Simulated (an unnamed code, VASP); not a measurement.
## Two plane-wave programs on GeRh

```
CELL_PARAMETERS angstrom
0.00000 2.53051 2.53051
2.53051 0.00000 2.53051
2.53051 2.53051 0.00000
ATOMIC_POSITIONS crystal
Ge 0.00000 0.00000 0.00000
Rh 0.50000 0.50000 0.50000
```

Alike in both runs: task single point; functional PBE; k mesh 6 × 6 × 6; occupations gaussian, width 0.1 eV; collinear spin.

|  | VASP | unnamed code |
| --- | --- | --- |
| version | VASP 6.6.1 | unnamed code |
| potentials or method | VASP PAW PBE potentials, release 64 (Ge_d, Rh_pv), cutoff 500 eV | scalar-relativistic, plane waves, PAW |
| valence electrons in the cell | 29 | 31 |

|  | VASP | unnamed code | unnamed code less VASP |
| --- | --- | --- | --- |
| gap on the k mesh at the Fermi level (eV) | none | none | - |
| pressure (GPa) | 0.1 | 0.0 | -0.15 |
| net moment per atom (μB) | 0.00 | 0.00 | 0.000 |

A gap of «none» marks a metal or a gap that the smearing closes. The functional is the same, so the differences come from potentials, cutoffs and numerics. VASP's potentials hold 29 valence electrons a cell and the unnamed code's 31, so a difference there can come from the potentials and not from the codes. The unnamed code's warnings: seeded moment not kept.

Time and hardware:

- unnamed code: 2.5 s of wall time on 1 thread of an Arm Neoverse V1, started by `dft run input.yaml --threads 1 --pin off --max-ram 2048MiB --backend cpu --events-out ev --progress --plain --runs-dir out`.

Each run was timed once on a shared host, so it is rough. A run may also have computed things that aren't shown. The unnamed code was a development build. These times show the scale of the cost.
